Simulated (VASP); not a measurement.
# NdBr2 (Fm-3m) in VASP: single point with PBEsol

Aim: the single point of NdBr2 with PBEsol.

Program: VASP 6.6.1. These are calculated values, not measurements. Logs are shortened: lines on timing, memory, paths and dates and some standing lists are left out, and cuts for length are marked.

### Step 1. The cell of the first run

The structure is cubic, space group Fm-3m (No. 225). Conventional cell: a = 7.219 Å, b = 7.219 Å, c = 7.219 Å, α = 90.00°, β = 90.00°, γ = 90.00°. Nd (site symmetry m-3m) has 8 Br at 3.13 Å within 4.1 Å. Within 4.1 Å of Br (site symmetry -43m) lie 4 Nd at 3.13 Å and 6 Br at 3.61 Å.

### Step 2. Single point, PBEsol, collinear spin, ferromagnetic start

Input file POSCAR:

```
NdBr2
1.0
    0.0000000000      3.6093066053      3.6093066053
    3.6093066053      0.0000000000      3.6093066053
    3.6093066053      3.6093066053      0.0000000000
Nd Br
1 2
Direct
    0.0000000000      0.0000000000      0.0000000000
    0.2500000000      0.2500000000      0.2500000000
    0.7500000000      0.7500000000      0.7500000000
```

Input file INCAR.step1:

```
SYSTEM = NdBr2
PREC = Accurate
ENCUT = 520
EDIFF = 1E-6
ISMEAR = 0
SIGMA = 0.05
LREAL = .FALSE.
LASPH = .TRUE.
NELM = 150
ALGO = Normal
ISIF = 2
LWAVE = .FALSE.
LCHARG = .TRUE.
ISPIN = 2
MAGMOM = 4.14 0 0
LMAXMIX = 6
GGA = PS
NBANDS = 25
```

Input file KPOINTS.step1:

```
Automatic mesh
0
G
  8 8 8
  0 0 0
```

Input file INCAR.step2:

```
SYSTEM = NdBr2
PREC = Accurate
ENCUT = 520
EDIFF = 1E-6
ISMEAR = -5
SIGMA = 0.05
LREAL = .FALSE.
LASPH = .TRUE.
NELM = 150
ALGO = Normal
ISIF = 2
LWAVE = .FALSE.
LCHARG = .FALSE.
ISPIN = 2
MAGMOM = 4.14 0 0
LORBIT = 11
LMAXMIX = 6
GGA = PS
NBANDS = 25
NEDOS = 1001
ICHARG = 11
```

Input file KPOINTS.step2:

```
Automatic mesh
0
G
  12 12 12
  0 0 0
```

Potentials or basis: VASP PAW PBE potentials, release 64 (Nd, Br).

The run is started by

```sh
cat potpaw_PBE.64/Nd/POTCAR potpaw_PBE.64/Br/POTCAR > POTCAR
cp INCAR.step1 INCAR
cp KPOINTS.step1 KPOINTS
mpirun -np 1 vasp_std > vasp.out
cp INCAR.step2 INCAR
cp KPOINTS.step2 KPOINTS
mpirun -np 1 vasp_std > vasp.out
```

OUTCAR:

```text
SYSTEM = NdBr2
   PREC = Accurate
   ENCUT = 520
   EDIFF = 1E-6
   ISMEAR = -5
   LREAL = .FALSE.
   LASPH = .TRUE.
   NELM = 150
   ISIF = 2
   ISPIN = 2
   LORBIT = 11
   GGA = PS
   ICHARG = 11

 ion  position               nearest neighbor table
   1  0.000  0.000  0.000-   3 3.13   3 3.13   3 3.13   2 3.13   2 3.13   2 3.13   3 3.13   2 3.13

   2  0.250  0.250  0.250-   1 3.13   1 3.13   1 3.13   1 3.13
   3  0.750  0.750  0.750-   1 3.13   1 3.13   1 3.13   1 3.13

  LATTYP: Found a face centered cubic cell.
 ALAT       =     7.2186132106

  Lattice vectors:

 A1 = (   0.0000000000,   3.6093066053,   3.6093066053)
 A2 = (   3.6093066053,   0.0000000000,   3.6093066053)
 A3 = (   3.6093066053,   3.6093066053,   0.0000000000)

Analysis of symmetry for initial positions (statically):
=====================================================================
 Subroutine PRICEL returns:
 Original cell was already a primitive cell.

 Routine SETGRP: Setting up the symmetry group for a
 face centered cubic supercell.

 Subroutine GETGRP returns: Found 48 space group operations
 (whereof 48 operations were pure point group operations)
 out of a pool of 48 trial point group operations.

The static configuration has the point symmetry O_h .

Analysis of symmetry for dynamics (positions and initial velocities):
=====================================================================
 Subroutine PRICEL returns:
 Original cell was already a primitive cell.

 Routine SETGRP: Setting up the symmetry group for a
 face centered cubic supercell.

 Subroutine GETGRP returns: Found 48 space group operations
 (whereof 48 operations were pure point group operations)
 out of a pool of 48 trial point group operations.

The dynamic configuration has the point symmetry O_h .

Analysis of structural, dynamic, and magnetic symmetry:
=====================================================================
 Subroutine PRICEL returns:
 Original cell was already a primitive cell.

 Routine SETGRP: Setting up the symmetry group for a
 face centered cubic supercell.

 Subroutine GETGRP returns: Found 48 space group operations
 (whereof 48 operations were pure point group operations)
 out of a pool of 48 trial point group operations.

The overall configuration has the point symmetry O_h .

 Subroutine INISYM returns: Found 48 space group operations
 (whereof 48 operations are pure point group operations),
 and found     1 'primitive' translations

----------------------------------------------------------------------------------------

                                     Primitive cell

  volume of cell :      94.0376

  direct lattice vectors                    reciprocal lattice vectors
     0.000000000  3.609306605  3.609306605    -0.138530764  0.138530764  0.138530764
     3.609306605  0.000000000  3.609306605     0.138530764 -0.138530764  0.138530764
     3.609306605  3.609306605  0.000000000     0.138530764  0.138530764 -0.138530764

  length of vectors
     5.104330352  5.104330352  5.104330352     0.239942321  0.239942321  0.239942321

  position of ions in fractional coordinates (direct lattice)
     0.000000000  0.000000000  0.000000000
     0.250000000  0.250000000  0.250000000
     0.750000000  0.750000000  0.750000000

  ion indices of the primitive-cell ions
   primitive index   ion index
                 1           1
                 2           2
                 3           3

----------------------------------------------------------------------------------------

 KPOINTS: Automatic mesh

Automatic generation of k-mesh.
 Grid dimensions read from file:
 generate k-points for:   12   12   12

 Generating k-lattice:

  Cartesian coordinates                     Fractional coordinates (reciprocal lattice)
    -0.011544230  0.011544230  0.011544230     0.083333333  0.000000000  0.000000000
     0.011544230 -0.011544230  0.011544230     0.000000000  0.083333333  0.000000000
     0.011544230  0.011544230 -0.011544230     0.000000000  0.000000000  0.083333333

  Length of vectors
     0.019995193  0.019995193  0.019995193

  Shift w.r.t. Gamma in fractional coordinates (k-lattice)
     0.000000000  0.000000000  0.000000000

 TETIRR: Found    247 inequivalent tetrahedra from    10368

 Subroutine IBZKPT returns following result:
 ===========================================

 Found     72 irreducible k-points:

 Following reciprocal coordinates:
            Coordinates               Weight
  0.000000  0.000000  0.000000      1.000000
  0.083333  0.000000  0.000000      8.000000
  0.166667  0.000000  0.000000      8.000000
  0.250000  0.000000  0.000000      8.000000
  0.333333  0.000000  0.000000      8.000000
  0.416667  0.000000  0.000000      8.000000
[... 16 lines left out ...]
  0.500000  0.166667  0.000000     24.000000
 -0.416667  0.166667  0.000000     24.000000
 [... further k-points ...]
   k-points           NKPTS =     72   k-points in BZ     NKDIM =     72   number of bands    NBANDS=     25
   number of dos      NEDOS =   1001   number of ions     NIONS =      3
   total plane-waves  NPLWV =  64000
   dimension x,y,z NGX =    40 NGY =   40 NGZ =   40
   dimension x,y,z NGXF=    80 NGYF=   80 NGZF=   80
   ions per type =               1   2
   NGX,Y,Z   is equivalent  to a cutoff of  13.03, 13.03, 13.03 a.u.
   NGXF,Y,Z  is equivalent  to a cutoff of  26.06, 26.06, 26.06 a.u.
 SYSTEM =  NdBr2
   PREC   = accura    normal or accurate (medium, high low for compatibility)
   ISTART =      0    job   : 0-new  1-cont  2-samecut
   ICHARG =     11    charge: 1-file 2-atom 10-const
   ISPIN  =      2    spin polarized calculation?
   LNONCOLLINEAR =      F non collinear calculations
   LSORBIT =      F    spin-orbit coupling
   LASPH  =      T    aspherical Exc in radial PAW
   ENCUT  =  520.0 eV  38.22 Ry    6.18 a.u.   9.49  9.49  9.49*2*pi/ulx,y,z
   NELM   =    150;   NELMIN=  2; NELMDL=  0     # of ELM steps
   EDIFF  = 0.1E-05   stopping-criterion for ELM
   LREAL  =      F    real-space projection
   EDIFFG = 0.1E-04   stopping-criterion for IOM
   NSW    =      0    number of steps for IOM
   IBRION =     -1    ionic relax: 0-MD 1-quasi-New 2-CG
   NFREE  =      0    steps in history (QN), initial steepest desc. (CG)
   ISIF   =      2    stress and relaxation
   ISYM   =      2    0-nonsym 1-usesym 2-fastsym
   POTIM  = 0.5000    time-step for ionic-motion
   TEBEG  =    0.0;   TEEND  =   0.0 temperature during run
   PSTRESS=    0.0 pullay stress
   NELECT =      28.0000    total number of electrons
   NUPDOWN=      -1.0000    fix difference up-down
   EMIN   =  10.00;   EMAX   =-10.00  energy-range for DOS
   EFERMI =   0.00;   METHOD = LEGACY
   ISMEAR =    -5;   SIGMA  =   0.05  broadening in eV -4-tet -1-fermi 0-gaus
   EFERMI_NEDOS =   21; number of points for ismear=-14 and -15
   IALGO  =     38    algorithm
   IMIX   =      4    mixing-type and parameters
     AMIX     =   0.40;   BMIX     =  1.00
     AMIX_MAG =   1.60;   BMIX_MAG =  1.00
  volume/ion in A,a.u.               =      31.35       211.53
  Fermi-wavevector in a.u.,A,eV,Ry     =   1.093185  2.065820 16.259694  1.195054
  Thomas-Fermi vector in A             =   2.229466
   LORBIT       =     11    0 simple, 1 ext, 2 COOP (PROOUT), +10 PAW based schemes
   GGA     = PS    functional components
   LHFCALC =     F    Hartree Fock is set to
   AEXX    =    0.0000 exact exchange contribution
   IVDW    =     0    specifies the selected vdW correction
   LEPSILON=     F    determine dielectric tensor
   LRPA    =     F    only Hartree local field effects (RPA)
 spin polarized calculation
 Fermi weights with tetrahedron method with Bloechl corrections
  energy-cutoff  :      520.00
  volume of cell :       94.04
 maximum number of plane-waves:      2637
 NGX is ok and might be reduce to    40

 number of electron      28.0000006 magnetization       3.9999889

 Free energy of the ion-electron system (eV)
  ---------------------------------------------------
  ext. energy  EPLUGINS =         0.00000000
  ---------------------------------------------------
  free energy    TOTEN  =       -15.95690218 eV

  energy without entropy =      -15.95690218  energy(sigma->0) =      -15.95690218

 E-fermi :   5.0770     XC(G=0):  -8.9721

 val. band max:        5.0761089651   @ k =   0.2500   0.0000   0.0000
 cond. band min:       5.0663884004   @ k =   0.5000   0.5000   0.0000
 fundamental gap:     -0.0097205646
 Fermi energy:         5.0769700387

 spin component 1

 k-point     1 :       0.0000    0.0000    0.0000
  band No.  band energies     occupation
      1     -33.2316      1.00000
      2     -14.6796      1.00000
      3     -14.6796      1.00000
      4     -14.6796      1.00000
      5     -12.7876      1.00000
      6     -11.8710      1.00000
[... 17 lines left out ...]
     24       8.6874      0.00000
     25       8.7609      0.00000
[... 621 lines left out ...]
      3     -14.7626      1.00000
      4     -14.6988      1.00000
      5     -12.2683      1.00000
      6     -11.9868      1.00000
[... 17 lines left out ...]
     24       7.8644      0.00000
     25       8.7829      0.00000

 [... further k-points ...]

 spin component 2

 k-point     1 :       0.0000    0.0000    0.0000
  band No.  band energies     occupation
      1     -31.5186      1.00000
      2     -13.3668      1.00000
      3     -13.3668      1.00000
      4     -13.3668      1.00000
      5     -12.7777      1.00000
      6     -11.8869      1.00000
[... 17 lines left out ...]
     24       9.0655      0.00000
     25       9.0824      0.00000
[... 621 lines left out ...]
      3     -13.5457      1.00000
      4     -13.3916      1.00000
      5     -12.1778      1.00000
      6     -11.7529      1.00000
[... 17 lines left out ...]
     24       8.4747      0.00000
     25       9.3507      0.00000

 [... further k-points ...]

------------------------ aborting loop because EDIFF is reached ----------------------------------------

  FORCE on cell =-STRESS in cart. coord.  units (eV):
  Direction    XX          YY          ZZ          XY          YZ          ZX
  --------------------------------------------------------------------------------------
  -------------------------------------------------------------------------------------
  Total       -0.9082532     -0.9082532     -0.9082532      0.0000000      0.0000000     -0.0000000
  in kB      -15.4744848    -15.4744848    -15.4744848      0.0000000      0.0000000     -0.0000000
  external PRESSURE =     -15.4744848 kB  Pullay stress =       0.0000000 kB

 VOLUME and BASIS-vectors are now :
 -----------------------------------------------------------------------------
  energy-cutoff  :      520.00
  volume of cell :       94.04
      direct lattice vectors                 reciprocal lattice vectors
     0.000000000  3.609306605  3.609306605    -0.138530764  0.138530764  0.138530764
     3.609306605  0.000000000  3.609306605     0.138530764 -0.138530764  0.138530764
     3.609306605  3.609306605  0.000000000     0.138530764  0.138530764 -0.138530764

 POSITION                                       TOTAL-FORCE (eV/Angst)
 -----------------------------------------------------------------------------------
      0.00000      0.00000      0.00000        -0.000000      0.000000     -0.000000
      1.80465      1.80465      1.80465         0.000000      0.000000      0.000000
      5.41396      5.41396      5.41396        -0.000000     -0.000000     -0.000000
 -----------------------------------------------------------------------------------
    total drift:                               -0.000000      0.000000      0.000000

  FREE ENERGIE OF THE ION-ELECTRON SYSTEM (eV)
  ---------------------------------------------------
  free  energy   TOTEN  =       -15.9569021788 eV

  energy  without entropy=      -15.9569021788  energy(sigma->0) =      -15.95690218

 total charge

# of ion       s       p       d       f       tot
--------------------------------------------------
    1        1.974   5.518   0.257   3.616  11.365
    2        1.597   3.272   0.017   0.000   4.886
    3        1.597   3.272   0.017   0.000   4.886
--------------------------------------------------
tot          5.169  12.062   0.290   3.616  21.136

 magnetization (x)

# of ion       s       p       d       f       tot
--------------------------------------------------
    1       -0.009  -0.130   0.072   3.578   3.512
    2       -0.002  -0.025   0.009   0.000  -0.018
    3       -0.002  -0.025   0.009   0.000  -0.018
--------------------------------------------------
tot         -0.012  -0.180   0.090   3.578   3.476
```

Wall time 13 min (1 thread of Intel Xeon Platinum 8259CL at 2.50GHz (Skylake/Cascade Lake), shared host); peak memory 0.47 GiB.

What came out:

```yaml
Net_moment: 4.00 μB per cell
Site_moments: Nd +3.51; Br -0.02 μB
Valence_electrons_inside_the_program's_atomic_spheres: Nd 11.37; Br 4.89
```

Levels at points of the mesh, in eV from the Fermi level:
Spin up:
```csv
k point,band 14,band 15,band 16,band 17,band 18,band 19
"(0.00, 0.00, 0.00)",-0.44,-0.44,-0.01,-0.01,0.05,0.13
"(0.50, 0.00, 0.00)",-0.45,-0.44,-0.11,0.06,0.06,0.35
"(0.50, 0.50, 0.00)",-0.42,-0.42,-0.34,-0.01,-0.01,0.03
```
Spin down:
```tsv
k point	band 10	band 11	band 12	band 13	band 14	band 15
(0.00, 0.00, 0.00)	-4.53	-4.53	-4.53	0.45	0.55	0.55
(0.50, 0.00, 0.00)	-5.69	-5.35	-5.35	1.18	1.18	1.54
(0.50, 0.50, 0.00)	-4.68	-4.68	-4.17	0.17	1.62	1.96
```

Caveat: the magnetic or orbital state may not be the lowest; the PAW data sets were made with another functional, which shifts forces and pressure a little; spin-orbit coupling is left out, which moves the levels of the heavy elements; semilocal functionals describe open f shells poorly, which spoils levels, moments and volumes. The state reached can hang on the start; a lower one may exist.
